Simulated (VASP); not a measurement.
Data:

```yaml
crystal:
  lattice:
    - [0.00000, 2.25586, 2.25586]
    - [2.25586, 0.00000, 2.25586]
    - [2.25586, 2.25586, 0.00000]
  atoms:
    - { symbol: Hf, position: [0.02612, 0.99916, 0.01693] }
    - { symbol: N, position: [0.47388, 0.50085, 0.48307] }
```

Level of theory: PBE GGA, VASP's PBE PAW potentials (set 64) (plane waves; VASP 6.6.1). Numerical set-up: 400 eV cut-off, 10×10×10 Γ-centred mesh, Fermi-Dirac smearing of 0.10 eV, potentials Hf_pv N.

At this cut-off the stress carries a Pulay error, which pulls relaxed volumes low.

Task: Estimate the energy per atom (σ→0), pressure, largest force.

Result: 
```
Property                         Value
---------------------  ---------------
energy per atom (σ→0)  -10.709 eV/atom
pressure                      8.71 GPa
largest force               2.815 eV/Å
```

The absolute energy has meaning only against runs of the same code, potentials and settings.

The structure comes from a computed database's HfN entry; how it stands against other phases isn't given here. The cell was not relaxed at this level, atoms are displaced from their ideal sites. The electron count is odd and the run is not spin-polarised, which forces a metal.
